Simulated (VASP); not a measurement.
Data:

```
Ru
1.0
    2.70783     0.00000     0.00000
   -1.35391     2.34505     0.00000
    0.00000     0.00000     4.26810
Ru
2
Cartesian
 -0.00696   1.54559   1.08738
  1.36088   0.79946   3.18072
```

Computed with PBE GGA, VASP's PBE PAW potentials (set 64) (plane waves; VASP 6.6.1). Run with 300 eV cut-off, 10×10×6 Γ-centred mesh, Fermi-Dirac smearing of 0.10 eV, potentials Ru_pv.

At this cut-off the stress carries a Pulay error, which pulls relaxed volumes low.

### Question
Give the force on each atom (eV/Å).

### Answer

```tsv
atom	Fx	Fy	Fz
Ru1	0.099	0.256	-0.489
Ru2	-0.099	-0.256	0.489
```

### Question
Give the stress tensor in GPa (positive for a compressed cell).

### Answer

```
 5.75   0.20  -0.11
 0.20   4.65  -0.26
-0.11  -0.26   4.52
```
The pressure is its mean diagonal, 4.97 GPa.

The structure comes from a computed database's Ru entry; how it stands against other phases isn't given here. The cell was not relaxed at this level, atoms are displaced from their ideal sites.
